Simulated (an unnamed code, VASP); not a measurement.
# InTe: VASP beside the unnamed code

Aim: how closely do two programs agree when they are given the same cell, functional and k mesh? The cell is taken from a series of runs on this material, whose earlier steps may have relaxed, scaled, displaced or heated it; both programs get it as it stands.

Program: the unnamed code. Level of theory: plane waves, with VASP 6.6.1 beside it; PBE. Results are calculated unless marked as measured.

## 1. Starting point

The cell holds 4 atoms: 2 In and 2 Te. Cell: a = 4.471 Å, b = 4.405 Å, c = 34.500 Å, α = 90.0°, β = 90.0°, γ = 120.5°. Vacuum lies along c.

Coordinates:

```cif
data_structure
_symmetry_space_group_name_H-M 'P 1'
_symmetry_Int_Tables_number 1
_cell_length_a 4.4709
_cell_length_b 4.4053
_cell_length_c 34.5000
_cell_angle_alpha 90.000
_cell_angle_beta 90.000
_cell_angle_gamma 120.494
_cell_volume 585.52
loop_
_atom_site_label
_atom_site_type_symbol
_atom_site_fract_x
_atom_site_fract_y
_atom_site_fract_z
_atom_site_occupancy
In1 In 0.33220 0.66440 0.35979 1
In2 In 0.33220 0.66440 0.27789 1
Te3 Te 0.66780 0.33560 0.39920 1
Te4 Te 0.66780 0.33560 0.23848 1
```

## 2. VASP: zone-centre phonons, PBE

Second derivatives magnify differences that forces hide, and they need a tight electronic threshold.

Lines of VASP's logs that name or quote its potential files are left out.

File INCAR:

```
SYSTEM = InTe
PREC = Accurate
ENCUT = 500
EDIFF = 1E-08
NELM = 120
ISMEAR = 0
SIGMA = 0.01
LREAL = .FALSE.
ALGO = Normal
GGA = PE
NBANDS = 25
LORBIT = 11
LWAVE = .FALSE.
LCHARG = .FALSE.
ISIF = 2
IBRION = 8
LASPH = .TRUE.
GGA_COMPAT = .FALSE.
EFERMI = MIDGAP
NELMDL = -8
KPAR = 2
```

File POSCAR:

```
InTe
1.0
    4.4709041289      0.0000000000      0.0000000000
   -2.2354520644      3.7959966211      0.0000000000
    0.0000000000      0.0000000000     34.5000080000
In Te
2 2
Direct
    0.3321997551      0.6643995101      0.3597935318
    0.3321997551      0.6643995101      0.2778874797
    0.6678002450      0.3356004899      0.3992026147
    0.6678002450      0.3356004899      0.2384783968
```

File KPOINTS:

```
Automatic mesh
0
Gamma
9 9 1
0 0 0
```

Potentials, in the order of the species: In_d and Te (PBE family, release 64).

On the command line:

```console
> mpirun -np 2 vasp_std
```

Numbers of over 12 decimals in the logs are rounded to 6 here.

What it wrote:

```text
[banner, memory and clock lines left out]
running    2 mpi-ranks, on    1 nodes
 distrk:  each k-point on    1 cores,    2 groups
 distr:  one band on    1 cores,    1 groups

 POSCAR found type information on POSCAR InTe
 POSCAR found :  2 types and       4 ions
 LDA part: xc-table for (Slater+PW92), standard interpolation
 POSCAR, INCAR and KPOINTS ok, starting setup
 FFT: planning ... GRIDC
 FFT: planning ... GRID_SOFT
 FFT: planning ... GRID
 WAVECAR not read
 entering main loop
       N       E                     dE             d eps       ncg     rms          rms(c)
DAV:   1     0.267816891331E+03    0.26782E+03   -0.13811E+04  1482   0.107E+03
DAV:   2     0.117458364817E+02   -0.25607E+03   -0.25274E+03  1495   0.268E+02
DAV:   3    -0.120490931601E+02   -0.23795E+02   -0.23703E+02  1598   0.105E+02
DAV:   4    -0.129299684036E+02   -0.88088E+00   -0.88028E+00  1676   0.245E+01
DAV:   5    -0.129551370613E+02   -0.25169E-01   -0.25168E-01  1929   0.366E+00
DAV:   6    -0.129558992478E+02   -0.76219E-03   -0.76218E-03  1915   0.530E-01
DAV:   7    -0.129559269026E+02   -0.27655E-04   -0.27655E-04  1961   0.943E-02
DAV:   8    -0.129559280828E+02   -0.11802E-05   -0.11799E-05  1882   0.177E-02    0.684E+00
DAV:   9    -0.127691400541E+02    0.18679E+00   -0.41015E-01  1624   0.760E+00    0.446E+00
DAV:  10    -0.127600861852E+02    0.90539E-02   -0.30683E-01  1792   0.384E+00    0.956E-01
DAV:  11    -0.127542632668E+02    0.58229E-02   -0.28375E-02  1599   0.181E+00    0.708E-01
DAV:  12    -0.127546619865E+02   -0.39872E-03   -0.42207E-03  1671   0.375E-01    0.227E-01
DAV:  13    -0.127549673259E+02   -0.30534E-03   -0.41855E-04  1634   0.126E-01    0.563E-02
DAV:  14    -0.127551065503E+02   -0.13922E-03   -0.15647E-04  1404   0.609E-02    0.275E-02
[...]
DAV:  23    -0.127553798511E+02   -0.20485E-05   -0.24498E-08  1164   0.485E-04    0.436E-04
DAV:  24    -0.127553803612E+02   -0.51013E-06   -0.16163E-08  1137   0.419E-04    0.234E-04
DAV:  25    -0.127553809045E+02   -0.54326E-06   -0.20488E-09  1017   0.222E-04    0.680E-05
DAV:  26    -0.127553812409E+02   -0.33648E-06    0.41967E-10   977   0.151E-04    0.177E-04
DAV:  27    -0.127553813887E+02   -0.14781E-06    0.24805E-09  1043   0.113E-04    0.413E-05
DAV:  28    -0.127553814302E+02   -0.41417E-07    0.37343E-09  1072   0.876E-05    0.650E-05
DAV:  29    -0.127553814492E+02   -0.19060E-07    0.39884E-09   995   0.515E-05    0.156E-05
DAV:  30    -0.127553814550E+02   -0.58017E-08    0.40535E-09   919   0.377E-05
   1 F= -.12755381E+02 E0= -.12755381E+02  d E =0.000000E+00
 Linear response reoptimize wavefunctions to high precision
DAV:   1    -0.127553814564E+02   -0.13733E-08    0.40752E-09   938   0.198E-05
DAV:   2    -0.127553814564E+02   -0.16371E-10    0.40611E-09   733   0.127E-05
DAV:   3    -0.127553814564E+02    0.20009E-10    0.40701E-09   690   0.855E-06
 Linear response DOF=           6
 Linear response progress:
  Degree of freedom:   1/  6
       N       E                     dE             d eps       ncg     rms          rms(c)
RMM:   1    -0.232606761314E+00   -0.23261E+00   -0.13602E-01  2961   0.408E+00
RMM:   2    -0.234957839377E+00   -0.23511E-02   -0.14950E-02  3393   0.876E-01    0.940E-02
RMM:   3    -0.234971316443E+00   -0.13477E-04   -0.17621E-03  3710   0.282E-01    0.429E-02
RMM:   4    -0.234828689125E+00    0.14263E-03   -0.16731E-04  3842   0.978E-02    0.271E-02
RMM:   5    -0.234791188176E+00    0.37501E-04   -0.23858E-05  3763   0.363E-02    0.550E-03
RMM:   6    -0.234776582857E+00    0.14605E-04   -0.41713E-06  3958   0.141E-02    0.176E-03
RMM:   7    -0.234774560392E+00    0.20225E-05   -0.43656E-07  3935   0.520E-03    0.612E-04
RMM:   8    -0.234772747197E+00    0.18132E-05    0.61442E-08  4074   0.234E-03    0.245E-04
RMM:   9    -0.234772422481E+00    0.32472E-06    0.38472E-07  4302   0.103E-03    0.186E-04
RMM:  10    -0.234772377821E+00    0.44660E-07    0.25231E-07  4114   0.546E-04    0.515E-05
RMM:  11    -0.234772644474E+00   -0.26665E-06    0.11804E-07  4156   0.318E-04    0.736E-05
RMM:  12    -0.234772619784E+00    0.24690E-07    0.33202E-08  4216   0.191E-04    0.153E-04
RMM:  13    -0.234772697088E+00   -0.77305E-07    0.11712E-08  3997   0.130E-04    0.718E-05
RMM:  14    -0.234772685577E+00    0.11511E-07   -0.25629E-08  4247   0.919E-05    0.609E-05
RMM:  15    -0.234772683311E+00    0.22660E-08   -0.56290E-09  3552   0.704E-05    0.639E-05
 first order change of Fermi-energy   0.16281E-06
 force on displaced ion       1 direction 1 :  -3.808  -0.013  -0.001
 Linear response progress:
  Degree of freedom:   2/  6
       N       E                     dE             d eps       ncg     rms          rms(c)
RMM:   1    -0.232361069716E+00   -0.23236E+00   -0.13383E-01  1807   0.410E+00
RMM:   2    -0.234768847678E+00   -0.24078E-02   -0.14820E-02  2055   0.873E-01    0.934E-02
RMM:   3    -0.234786758026E+00   -0.17910E-04   -0.18205E-03  2271   0.286E-01    0.420E-02
RMM:   4    -0.234645696158E+00    0.14106E-03   -0.16664E-04  2352   0.981E-02    0.272E-02
RMM:   5    -0.234609750878E+00    0.35945E-04   -0.30842E-05  2301   0.360E-02    0.568E-03
RMM:   6    -0.234592960031E+00    0.16791E-04   -0.73176E-06  2397   0.144E-02    0.172E-03
RMM:   7    -0.234590815781E+00    0.21442E-05   -0.21916E-06  2433   0.524E-03    0.903E-04
[...]
first order change of Fermi-energy  -0.80428E-02
 force on displaced ion       1 direction 2 :  -0.000  -3.846  -0.081
 Linear response progress:
  Degree of freedom:   3/  6
       N       E                     dE             d eps       ncg     rms          rms(c)
RMM:   1    -0.247251390282E+00   -0.24725E+00   -0.13111E-01  1792   0.419E+00
RMM:   2    -0.249985649633E+00   -0.27343E-02   -0.21413E-02  1996   0.100E+00    0.121E-01
RMM:   3    -0.249799765901E+00    0.18588E-03   -0.26044E-03  2309   0.360E-01    0.551E-02
RMM:   4    -0.249555963003E+00    0.24380E-03   -0.29329E-04  2307   0.111E-01    0.354E-02
RMM:   5    -0.249403846625E+00    0.15212E-03   -0.55115E-05  2229   0.479E-02    0.104E-02
RMM:   6    -0.249378881663E+00    0.24965E-04   -0.15829E-05  2377   0.207E-02    0.530E-03
RMM:   7    -0.249386027482E+00   -0.71458E-05   -0.13810E-06  2334   0.816E-03    0.469E-03
RMM:   8    -0.249392489184E+00   -0.64617E-05   -0.49899E-07  2430   0.324E-03    0.399E-03
RMM:   9    -0.249396817193E+00   -0.43280E-05    0.31205E-07  2191   0.171E-03    0.795E-04
RMM:  10    -0.249399193174E+00   -0.23760E-05   -0.17517E-07  2431   0.101E-03    0.581E-04
RMM:  11    -0.249398725303E+00    0.46787E-06   -0.75114E-08  2573   0.482E-04    0.290E-04
RMM:  12    -0.249398729593E+00   -0.42901E-08   -0.40272E-07  2545   0.235E-04    0.281E-04
RMM:  13    -0.249398800115E+00   -0.70522E-07   -0.15300E-07  2587   0.120E-04    0.296E-04
RMM:  14    -0.249398056656E+00    0.74346E-06   -0.74612E-08  2123   0.154E-04    0.272E-04
 first order change of Fermi-energy   0.22881E+00
 force on displaced ion       1 direction 3 :  -0.000  -0.081  -9.320
 Linear response progress:
  Degree of freedom:   4/  6
       N       E                     dE             d eps       ncg     rms          rms(c)
RMM:   1    -0.476786999840E-01   -0.47679E-01    0.58994E-02  3937   0.101E+00
RMM:   2    -0.458883031626E-01    0.17904E-02    0.68157E-04  3394   0.400E-01    0.934E-02
RMM:   3    -0.464883738167E-01   -0.60007E-03   -0.12108E-03  3894   0.146E-01    0.431E-02
RMM:   4    -0.465955788560E-01   -0.10721E-03   -0.10465E-04  3801   0.560E-02    0.272E-02
RMM:   5    -0.466582655916E-01   -0.62687E-04   -0.13595E-05  3795   0.225E-02    0.669E-03
RMM:   6    -0.466584105807E-01   -0.14499E-06   -0.21133E-06  3837   0.748E-03    0.337E-03
RMM:   7    -0.466545755970E-01    0.38350E-05   -0.36709E-07  3650   0.330E-03    0.569E-04
RMM:   8    -0.466564975196E-01   -0.19219E-05   -0.43761E-07  3938   0.112E-03    0.614E-04
RMM:   9    -0.466567512656E-01   -0.25375E-06    0.28586E-07  4141   0.410E-04    0.547E-04
RMM:  10    -0.466566737788E-01    0.77487E-07    0.21920E-07  3463   0.268E-04    0.923E-05
RMM:  11    -0.466567948064E-01   -0.12103E-06   -0.26741E-08  4025   0.111E-04    0.582E-05
RMM:  12    -0.466567943354E-01    0.47102E-09   -0.82483E-08  4074   0.560E-05    0.275E-05
 first order change of Fermi-energy  -0.10778E-03
 force on displaced ion       3 direction 1 :  -3.957  -0.001   0.001
 Linear response progress:
  Degree of freedom:   5/  6
       N       E                     dE             d eps       ncg     rms          rms(c)
RMM:   1    -0.474872189654E-01   -0.47487E-01    0.57359E-02  2379   0.101E+00
RMM:   2    -0.456713279067E-01    0.18159E-02    0.63025E-04  2073   0.402E-01    0.929E-02
RMM:   3    -0.462650266545E-01   -0.59370E-03   -0.12031E-03  2363   0.147E-01    0.421E-02
RMM:   4    -0.463699315521E-01   -0.10490E-03   -0.10402E-04  2359   0.558E-02    0.266E-02
RMM:   5    -0.464302827741E-01   -0.60351E-04   -0.13169E-05  2306   0.220E-02    0.732E-03
RMM:   6    -0.464336364424E-01   -0.33537E-05   -0.19078E-06  2313   0.732E-03    0.325E-03
RMM:   7    -0.464296947137E-01    0.39417E-05   -0.31930E-07  2221   0.320E-03    0.494E-04
RMM:   8    -0.464314808826E-01   -0.17862E-05   -0.31218E-08  2463   0.107E-03    0.574E-04
RMM:   9    -0.464315553072E-01   -0.74425E-07    0.14178E-07  2631   0.377E-04    0.606E-04
RMM:  10    -0.464316282948E-01   -0.72988E-07   -0.49182E-08  2430   0.159E-04    0.804E-04
RMM:  11    -0.464319606231E-01   -0.33233E-06   -0.79791E-09  2104   0.265E-04    0.320E-04
RMM:  12    -0.464319555143E-01    0.51088E-08    0.13565E-07  2442   0.823E-05    0.275E-04
RMM:  13    -0.464318707862E-01    0.84728E-07   -0.24051E-09  2195   0.467E-05    0.170E-04
RMM:  14    -0.464318321957E-01    0.38590E-07   -0.10507E-07  2081   0.449E-05    0.407E-05
RMM:  15    -0.464318308865E-01    0.13093E-08   -0.50587E-08  2366   0.313E-05    0.270E-05
 first order change of Fermi-energy   0.79560E-02
 force on displaced ion       3 direction 2 :  -0.000  -4.021  -0.082
 Linear response progress:
  Degree of freedom:   6/  6
       N       E                     dE             d eps       ncg     rms          rms(c)
RMM:   1    -0.707179814010E-01   -0.70718E-01    0.65427E-02  2388   0.100E+00
RMM:   2    -0.695849511670E-01    0.11330E-02   -0.15174E-04  1986   0.384E-01    0.922E-02
RMM:   3    -0.696649620818E-01   -0.80011E-04   -0.53405E-04  2309   0.167E-01    0.476E-02
RMM:   4    -0.696720975740E-01   -0.71355E-05   -0.74258E-05  2383   0.508E-02    0.362E-02
RMM:   5    -0.696182581195E-01    0.53839E-04   -0.49675E-05  2303   0.305E-02    0.761E-03
RMM:   6    -0.696107895498E-01    0.74686E-05   -0.82196E-06  2308   0.104E-02    0.758E-03
RMM:   7    -0.696092130109E-01    0.15765E-05   -0.13611E-06  2347   0.351E-03    0.595E-03
RMM:   8    -0.696086522712E-01    0.56074E-06   -0.98839E-07  2169   0.162E-03    0.364E-03
RMM:   9    -0.696081426541E-01    0.50962E-06   -0.42889E-07  2309   0.162E-03    0.205E-03
RMM:  10    -0.696076829844E-01    0.45967E-06   -0.38435E-07  2206   0.621E-04    0.508E-04
RMM:  11    -0.696083316876E-01   -0.64870E-06   -0.33042E-07  2250   0.310E-04    0.592E-04
RMM:  12    -0.696105537077E-01   -0.22220E-05   -0.22562E-07  2402   0.680E-04    0.527E-04
RMM:  13    -0.696107843401E-01   -0.23063E-06   -0.22080E-07  2102   0.195E-04    0.453E-04
RMM:  14    -0.696116217706E-01   -0.83743E-06   -0.20920E-07  2144   0.333E-04    0.191E-04
RMM:  15    -0.696116466417E-01   -0.24871E-07   -0.33554E-08  2229   0.100E-04    0.132E-04
RMM:  16    -0.696115410453E-01    0.10560E-06   -0.24354E-08  2377   0.126E-04    0.642E-05
RMM:  17    -0.696115407224E-01    0.32291E-09   -0.57092E-08  2409   0.633E-05    0.693E-05
 first order change of Fermi-energy  -0.23583E+00
 force on displaced ion       3 direction 3 :  -0.000  -0.092  -4.921
 Linear response finished
```

(Continued in part 2 of 2.)

[Lines on the potential files, build, host, timing and source positions are cut from VASP's logs without a mark.]

[Logs are printed without paths, hosts, clocks, repeated set-up lines and the standing remarks that a program may print on its own settings, such as how far it seeks lower states.]

[Hosts, paths, dates, database ids (printed as entryN), source tags and the programs' standing remarks are cut or masked in the printed files.]

[VASP runs that did not converge can be left out without a line of their own.]
